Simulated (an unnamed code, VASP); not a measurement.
# InGa5As5P: VASP beside the unnamed code, part 2 of 2

Wanted: the spread between two codes on one cell, functional and k mesh. The cell is taken from a series of runs on this material, whose earlier steps may have relaxed, scaled, displaced or heated it; both programs get it as it stands.

VASP 6.6.1 and the unnamed code.

So far. Step 2 (VASP: single point, HSE06): The run ends at a pressure of 0.64 GPa, with forces up to 0.033 eV/Å.

## 3. The unnamed code: single point, HSE06

Level of this step: the unnamed code beside VASP: Kohn-Sham DFT, plane waves, HSE06 (unnamed code).

The unnamed code runs on its PAW soft_1 files.

The same cell, functional and mesh now go to the unnamed code, which takes its cutoff from its data sets.

input.yaml

```yaml
crystal:
  lattice:
    - [4.0297510915, 0.0, 0.0]
    - [0.0, 4.0230831466, 0.0]
    - [0.0, 0.0, 17.0896678541]
  atoms:
    - { symbol: In, position: [0.0, 0.0, 0.051311497] }
    - { symbol: P, position: [0.5, 0.0, 0.1408201969] }
    - { symbol: Ga, position: [0.5, 0.5, 0.2165492488] }
    - { symbol: As, position: [0.0, 0.5, 0.2986497971] }
    - { symbol: Ga, position: [0.0, 0.0, 0.3808264573] }
    - { symbol: As, position: [0.5, 0.0, 0.4629574688] }
    - { symbol: Ga, position: [0.5, 0.5, 0.5452768029] }
    - { symbol: As, position: [0.0, 0.5, 0.6273725276] }
    - { symbol: Ga, position: [0.0, 0.0, 0.7097326253] }
    - { symbol: As, position: [0.5, 0.0, 0.7918639746] }
    - { symbol: Ga, position: [0.5, 0.5, 0.8743633287] }
    - { symbol: As, position: [0.0, 0.5, 0.9555952554] }
kpoints:
  mp_grid: { grid: [4, 4, 2] }
  band_path:
    path:
      - [0.0, 0.0, 0.0]
      - [0.5, 0.0, 0.0]
      - [0.5, 0.5, 0.0]
      - [0.0, 0.5, 0.0]
      - [0.0, 0.0, 0.5]
      - [0.5, 0.0, 0.5]
      - [0.5, 0.5, 0.5]
      - [0.0, 0.5, 0.5]
    npoints: 1
hamiltonian:
  xc: hse06
  pseudopotentials: { kind: paw, paw: { folder: soft_1 } }
scf:
  occupations: { method: fixed }
  n_extra_bands: 8
output:
  eigenvalues: true
  write_density: true
  write_potential: true
  elf: true
  volumetric_format: npy
```

The run is started by

```
> dft run input.yaml --threads 3 --pin off --max-ram 92160MiB --backend cuda --events-out ev --progress --plain --runs-dir out --devices 1 --max-vram 13GiB
```

Numbers of over 12 decimals in the logs are rounded to 6 here.

What it wrote:

```text
scf.n_extra_bands = 8 over 79 filled bands (N_el = 158.0): the run solves 87 bands
GPUs: using 1 of 1 available (devices: 1).
Engine: dft, x86_64-unknown-linux-gnu
Pseudopotentials: kind: paw
Pseudopotential: In, paw, valence charge 13, recommended cutoff 420 eV (normal), soft_1/In.paw
Pseudopotential: P, paw, valence charge 5, recommended cutoff 420 eV (normal), soft_1/P.paw
Pseudopotential: Ga, paw, valence charge 13, recommended cutoff 420 eV (normal), soft_1/Ga.paw
Pseudopotential: As, paw, valence charge 15, recommended cutoff 420 eV (normal), soft_1/As.paw
Functional definition: HSE06
  parameter a = 0.25
  parameter omega = 0.11/bohr
  exchange = pbe_x - a*pbe_x_sr(omega) + a*exact_x_sr(omega)
  correlation = pbe_c
davidson cushion auto → on  (no smearing: the cushion is to keep the highest requested band from converging to the state above it; pin scf.eigensolver.cushion to override)
device memory: the entry about to start is reckoned to put 4.6 GiB on a device that reports 46.3 GiB free (of which the cap on the GPU budget leaves the run 13.0 GiB)
GPU FFT provider: cuFFT
GPU libraries: cuBLAS 13.8.2, cuFFT 12.4.0, cuSOLVER 12.3.4
Crystal: 12 atoms, lattice volume = 277.058 Å³
Basis set: ecut = 420 eV, 5449 PW (Γ)
Bands: 87, of which v1, the nominal top of the filled ones, is band 79 counted from 1 (78 counted from 0)
Symmetry: 4 space group operations
Space group: Pmm2 (ITA 25), of the structure as read, at distance tolerance 6.5e-5 Å
k-points: 18 of 32
Non-local potential: In, projectors of the file, l = 0: 2, l = 1: 2, l = 2: 2, l = 3: 1
Non-local potential: P, projectors of the file, l = 0: 2, l = 1: 2, l = 2: 1
Non-local potential: Ga, projectors of the file, l = 0: 2, l = 1: 2, l = 2: 3, l = 3: 1
Non-local potential: As, projectors of the file, l = 0: 2, l = 1: 2, l = 2: 3, l = 3: 1
PAW form: soft (Blöchl's): semilocal exchange-correlation on the pseudo side does not see the compensation charge
PAW frozen core: In, regenerated for the run's functional, and the local potential with it (the file was generated under x = pbe(κ = 0.804, μ = 0.219515), c = pbe(β = 0.066725))
PAW frozen core: P, regenerated for the run's functional, and the local potential with it (the file was generated under x = pbe(κ = 0.804, μ = 0.219515), c = pbe(β = 0.066725))
PAW frozen core: Ga, regenerated for the run's functional, and the local potential with it (the file was generated under x = pbe(κ = 0.804, μ = 0.219515), c = pbe(β = 0.066725))
PAW frozen core: As, regenerated for the run's functional, and the local potential with it (the file was generated under x = pbe(κ = 0.804, μ = 0.219515), c = pbe(β = 0.066725))
PAW one-centre angular grid: In, 590 points (default); XC on 64 Gauss nodes
PAW one-centre angular grid: P, 110 points (default); XC on 64 Gauss nodes
PAW one-centre angular grid: Ga, 590 points (default); XC on 64 Gauss nodes
PAW one-centre angular grid: As, 590 points (default); XC on 64 Gauss nodes
Initial density: superposition of atomic densities (chi_scale 0.1, normalization cell, long waves kept (reshape's long-wave potential 0.53 eV rms))
Initial wavefunctions: pseudopotential atomic-orbital guess
GPU buffer pool allocated for 87480 grid points (all kernels)
GPU transforms: local potential and band sums: pruned to the plane-wave sphere, on 27×27×120
Functional: x = pbe(κ = 0.804, μ = 0.219515), c = pbe(β = 0.066725), warm-up for x = pbe(κ = 0.804, μ = 0.219515) + 0.25 (exact − pbe) at short range (hse, ω = 0.207870 Å⁻¹), c = pbe(β = 0.066725); HSE06 as pw.x's `hse` composes it (authors' and Libxc's form: `xc: wpbeh`)
SCF iter   1: F=—  HF=-49553.165186 eV  |F-HF|=—  |Δ(HF+E_count)|=         —  Δρ=4.16e-2  dr2=5.35e0  ethr=1.00e-1  ⟨swp⟩=5.0  Hψ=4340  notcnv=0
preconditioner: auto → none  [insulator: Δε(μ)=0.154 eV  Ē_g=13.269 eV  n_scr=84 (ndim 8)  ℏωp=23.2 eV  f_vac=0.001]
SCF iter   2: F=—  HF=-49557.598847 eV  |F-HF|=—  |Δ(HF+E_count)|=    4.43e0  Δρ=3.42e-2  dr2=9.72e1  ethr=3.38e-3  ⟨swp⟩=6.7  Hψ=4553  notcnv=0  defer=5
SCF iter   3: F=—  HF=-49555.917574 eV  |F-HF|=—  |Δ(HF+E_count)|=    1.68e0  Δρ=2.73e-2  dr2=6.56e1  ethr=3.38e-3  ⟨swp⟩=6.5  Hψ=4162  notcnv=0  defer=34
SCF iter   4: F=—  HF=-49554.259152 eV  |F-HF|=—  |Δ(HF+E_count)|=    1.66e0  Δρ=1.94e-2  dr2=1.41e1  ethr=3.38e-3  ⟨swp⟩=2.8  Hψ=3474  notcnv=0  defer=3
SCF iter   5: F=—  HF=-49553.220677 eV  |F-HF|=—  |Δ(HF+E_count)|=    1.04e0  Δρ=1.03e-2  dr2=2.23e0  ethr=3.38e-3  ⟨swp⟩=2.9  Hψ=3483  notcnv=0  defer=1
SCF iter   6: F=—  HF=-49553.059657 eV  |F-HF|=—  |Δ(HF+E_count)|=   1.61e-1  Δρ=4.01e-3  dr2=7.57e-1  ethr=1.41e-3  ⟨swp⟩=2.6  Hψ=3468  notcnv=0
SCF iter   7: F=—  HF=-49552.983452 eV  |F-HF|=—  |Δ(HF+E_count)|=   7.62e-2  Δρ=2.21e-3  dr2=8.73e-2  ethr=4.79e-4  ⟨swp⟩=3.5  Hψ=3545  notcnv=0  defer=2
[...]
Frozen-core exchange: fock
SCF iter   1: F=—  HF=-49566.374392 eV  |F-HF|=—  |Δ(HF+E_count)|=         —  Δρ=1.27e-2  dr2=1.77e-1  ethr=7.99e-8  ⟨swp⟩=10.5  Hψ=10534  notcnv=0
preconditioner: auto → none  [insulator: Δε(μ)=1.192 eV  Ē_g=15.634 eV  n_scr=84 (ndim 8)  ℏωp=23.2 eV  f_vac=0.069]
SCF iter   2: F=—  HF=-49566.290564 eV  |F-HF|=—  |Δ(HF+E_count)|=   8.38e-2  Δρ=2.81e-3  dr2=1.41e-1  ethr=7.99e-8  ⟨swp⟩=8.3  Hψ=8303  notcnv=0  defer=9
SCF iter   3: F=—  HF=-49566.273177 eV  |F-HF|=—  |Δ(HF+E_count)|=   1.74e-2  Δρ=1.50e-3  dr2=2.21e-2  ethr=7.99e-8  ⟨swp⟩=8.0  Hψ=7668  notcnv=0  defer=4
[...]
SCF iter   7: F=—  HF=-49566.331118 eV  |F-HF|=—  |Δ(HF+E_count)|=   1.74e-3  Δρ=2.25e-4  dr2=3.51e-4  ethr=6.22e-8  ⟨swp⟩=4.9  Hψ=5565  notcnv=0
SCF iter   8: F=-49566.331040 eV  HF=-49566.331044 eV  |F-HF|=4.07e-6  |Δ(HF+E_count)|=   7.39e-5  Δρ=4.91e-5  dr2=1.87e-5  ethr=6.22e-8  ⟨swp⟩=3.9  Hψ=3974  notcnv=0
SCF 2 stopped early in 8 iterations: F = -49566.331040 eV  dr2 = 1.87e-5
hybrid outer 1: dexx = +6.889e-2 eV, tail = 3.91e-4 eV
GPU FFT provider: cuFFT
GPU libraries: cuBLAS 13.8.2, cuFFT 12.4.0, cuSOLVER 12.3.4
GPU buffer pool allocated for 87480 grid points (all kernels)
GPU transforms: local potential and band sums: pruned to the plane-wave sphere, on 27×27×120
Exchange kernel: α = 0.2500, screened, ω = 0.2079 Å⁻¹, Wigner–Seitz truncation, v(0) = 1039.2037 eV·Å³, q-mesh 4×4×2, nearest image of the exchange supercell L = 16.09 Å, pair-density grid 20×20×75, without the augmentation charges, whose exchange is taken in its separable form by FFT convolution over the k-point mesh (sized by the pseudopotential files, 27×27×120 at the most), smooth part of the exact exchange by density-matrix convolution in up to 8.08 GiB of GPU memory as planned if the GPU has room (build and FFT work areas not counted)
Frozen-core exchange: fock
SCF iter   1: F=—  HF=-49566.331096 eV  |F-HF|=—  |Δ(HF+E_count)|=         —  Δρ=6.78e-5  dr2=1.43e-5  ethr=1.24e-6  ⟨swp⟩=3.3  Hψ=3769  notcnv=0
preconditioner: auto → none  [insulator: Δε(μ)=1.282 eV  Ē_g=15.486 eV  n_scr=84 (ndim 8)  ℏωp=23.2 eV  f_vac=0.069]
SCF iter   2: F=—  HF=-49566.331114 eV  |F-HF|=—  |Δ(HF+E_count)|=   1.72e-5  Δρ=4.85e-5  dr2=6.13e-6  ethr=7.75e-9  ⟨swp⟩=5.1  Hψ=6089  notcnv=0
SCF iter   3: F=—  HF=-49566.331112 eV  |F-HF|=—  |Δ(HF+E_count)|=   1.68e-6  Δρ=1.93e-5  dr2=1.09e-6  ethr=3.48e-9  ⟨swp⟩=3.3  Hψ=3904  notcnv=0
SCF iter   4: F=—  HF=-49566.331112 eV  |F-HF|=—  |Δ(HF+E_count)|=   5.58e-7  Δρ=8.04e-6  dr2=6.77e-7  ethr=6.54e-10  ⟨swp⟩=5.6  Hψ=4134  notcnv=0  defer=19
SCF iter   5: F=—  HF=-49566.331112 eV  |F-HF|=—  |Δ(HF+E_count)|=   9.45e-8  Δρ=3.09e-6  dr2=2.40e-7  ethr=4.21e-10  ⟨swp⟩=4.0  Hψ=3838  notcnv=0
SCF iter   6: F=—  HF=-49566.331112 eV  |F-HF|=—  |Δ(HF+E_count)|=   4.09e-8  Δρ=1.38e-6  dr2=1.01e-7  ethr=1.44e-10  ⟨swp⟩=3.9  Hψ=3729  notcnv=0
iter 7 solved again at ethr=1.00e-12 eV; its pass at ethr=5.61e-11 eV (dr2=1.33e-9 eV) is discarded
SCF iter   7: F=-49566.331112 eV  HF=-49566.331112 eV  |F-HF|=9.46e-11  |Δ(HF+E_count)|=   1.17e-8  Δρ=9.05e-7  dr2=6.57e-9  ethr=1.88e-12 (applied; sched 1.00e-12)  ⟨swp⟩=4.0  Hψ=8270  notcnv=0
SCF 3 converged in 7 iterations: F = -49566.331112 eV  dr2 = 6.57e-9
  greatest PAW one-centre occupation: 0.999 electrons in one spin orbital (limit 2), on the As atom at site 7 (counted from 0), in its partial waves of l = 2
hybrid outer 2: dexx = +1.337e-5 eV, tail = 3.45e-7 eV, Δε = 3.83e-3 eV (about 1.40e-4 eV left of the loop's levels)
the search or the solves at the SCF's close seem to have found levels that the self-consistency loop had missed (the run counts 1). By its estimate they hold under 1e-12 electrons; where the run keeps them, the occupations were computed again with them
device memory: the entry about to start is reckoned to put 1.7 GiB on a device that reports 49.8 GiB free (of which the cap on the GPU budget leaves the run 13.0 GiB)
NSCF: frozen V_eff on 8 k-points
hybrid SCF converged: 2 outer / 15 inner (+12 warm-up), last move |dexx| = 1.34e-5 eV, tail = 3.45e-7 eV
Stability not checked: this state was not tested for a lower state beside it, because the functional holds exact exchange (a hybrid, or Hartree-Fock), whose exchange loop this test does not read (fock_operator; see scf.lower_state_search)
Free energy (F): -49566.331111 eV
Frozen-core exchange: fock
Harris-Foulkes:  -49566.331111 eV  (|F-HF|=9.46e-11)
Internal energy: -49566.331111 eV  (E = F + TS)
E sigma→0 (E₀):  -49566.331111 eV
Fermi energy:    7.398774 eV
--- Per-component energies (eV) ---
  E_band       = -2063.727836
  E_kinetic    = 1328.764636
  E_local      = -21451.083636  (includes V_loc(G=0)·N_el)
  E_nonlocal   = -2075.940380
  E_hartree    = 12133.289688
  E_xc         = -713.120426
  E_vxc        = -641.808191  (∫ρ·V_xc dr)
  E_exx        = -587.293998  (= α·E_x^exact, valence–valence)
  E_paw        = -24396.763239  (= ΣΔE_a)
  E_vpaw       = -2315.650973  (= ΣTr[D̂ρ^β])
  E_aug_tail   = -0.000869  (compensation charges beyond the density's cutoff)
  E_ewald      = -13801.378533
  E_core_change = -2.804354  (= ΣΔE_core)
  E_smearing   = -0.000000  (= −TS)
  E_closure    = 0.000000  (closes the sum)
  Σ components = -49566.331111   (vs F -49566.331111, Δ=-7.28e-12)
--- Band table (eV; the first three rows and the last of 18) ---
  k-point 0: bands = [... 75 lower, 6.5085, 7.3106, 7.3158, 7.3988, 8.6816, 9.3802, 9.5505, 9.6503, ... 4 higher]
  k-point 1: bands = [... 75 lower, 6.9068, 6.9244, 7.0407, 7.1974, 9.3201, 9.4076, 9.6835, 9.7455, ... 4 higher]
  k-point 2: bands = [... 75 lower, 6.4152, 6.4604, 6.5804, 7.0170, 9.5771, 9.7563, 10.0012, 10.3076, ... 4 higher]
  k-point 17: bands = [... 75 lower, 4.3128, 4.3262, 4.3292, 4.3814, 9.7792, 9.9802, 10.0163, 10.0928, ... 4 higher]
```

The job ended after 87 s (1 × NVIDIA H100 80GB HBM3 (shared by up to 6 runs) with 3 threads of AMD EPYC 7R13 (Zen 3), shared host; peak memory 2.1 GiB).

In the SCF lines HF is the Harris–Foulkes energy and dr2 the Hartree energy of the density residual, in eV; the loop may stop once dr2 is under the threshold and the program's other checks hold. Hψ counts applications of the Hamiltonian.

## 4. Differences

Known differences besides the potentials themselves: exact exchange at q = 0 is treated differently, which shows on coarse meshes; VASP keeps PBE cores, the unnamed code makes them for the functional; fixed occupations in the unnamed code, narrow Gaussian smearing in VASP; the data sets hold 158 valence electrons in the unnamed code (on its PAW soft_1 files) and 108 in VASP; the cutoff is 420 eV in the unnamed code and 400 eV in VASP; VASP takes a coarser grid for exact exchange (PRECFOCK = Fast). Total energies have different zeros and are not compared.

Compared:

| quantity | unnamed code | VASP | difference |
| --- | --- | --- | --- |
| gap on the k mesh (eV) | 1.283 | 1.279 | +0.004 |

A gap on the mesh is an upper bound, since the band edges may lie between its points.

## 5. Results

| Property | Result |
| --- | --- |
| difference in gap on the k mesh (single point, HSE06) | 0.0041 eV |

What this shows: The difference in gap on the k mesh is 0.0041 eV (single point, HSE06), within the 0.08 eV picked in this series as the mark of a large difference. The data sets hold unlike numbers of valence electrons (158 in the unnamed code and 108 in VASP), so part of the differences may come from the potentials. How closely two codes agree says nothing of how well the functional describes the real material.

[Lines on the potential files, build, host, timing and source positions are cut from VASP's logs without a mark.]

[Logs are printed without paths, hosts, clocks, repeated set-up lines and the standing remarks that a program may print on its own settings, such as how far it seeks lower states.]

[Hosts, paths, dates, database ids (printed as entryN), source tags and the programs' standing remarks are cut or masked in the printed files.]

[VASP runs that did not converge can be left out without a line of their own.]
